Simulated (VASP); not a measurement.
Consider the following.

```xyz
3
Lattice="0.0325 2.1645 2.1645 2.1970 0.0000 2.1970 2.1645 2.1645 0.0325" Properties=species:S:1:pos:R:3 pbc="T T T"
Be     1.0985     1.0823     1.0985
Be     3.2955     3.2468     3.2955
C      0.0000     0.0000     0.0000
```

Computed with PBE GGA, VASP's PBE PAW potentials (set 64) (plane waves; VASP 6.6.1). Numerical set-up: 600 eV cut-off, 8×8×8 Γ-centred mesh, Gaussian smearing of 0.050 eV, potentials Be C.

Problem. Give the stress tensor in GPa (positive for a compressed cell).

Solution. 
```
 0.44   0.00  -6.22
 0.00   0.27   0.00
-6.22   0.00   0.44
```
The pressure is its mean diagonal, 0.38 GPa.

The compound is Be2C in the antifluorite structure. This cell was strained or had an atom moved on purpose.
